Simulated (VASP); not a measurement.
```yaml
crystal:
  lattice:
    - [1.51301, -2.62061, 0.00000]
    - [1.51301, 2.62061, 0.00000]
    - [0.00000, 0.00000, 3.22955]
  atoms:
    - { symbol: Ti, position: [0.00000, 0.00000, 0.00000] }
    - { symbol: B, position: [0.33333, 0.66667, 0.50000] }
    - { symbol: B, position: [0.66667, 0.33333, 0.50000] }
```

Computed with r2SCAN meta-GGA with spin-orbit coupling, VASP's PBE PAW potentials (set 64) (plane waves; VASP). Run with 520 eV cut-off, 10×10×9 Γ-centred mesh, Gaussian smearing of 0.050 eV, potentials Ti_sv B.

Problem. The job: TiB2 (AlB2 type), 3 atoms, r2SCAN+SOC, static run followed by bands along high-symmetry lines (5 k-points per line), 520 eV, 10×10×9 Γ-centred mesh. Roughly how much core time does it take on a busy server core?

Solution. About 10 core-minutes (one run on a shared machine, a rough figure). It had 70 irreducible k-points, 26 bands, up to 1442 plane-wave coefficients per band (both spinor components together) and 19 electronic steps.

The compound is TiB2 in the AlB2 type structure. It was relaxed first.
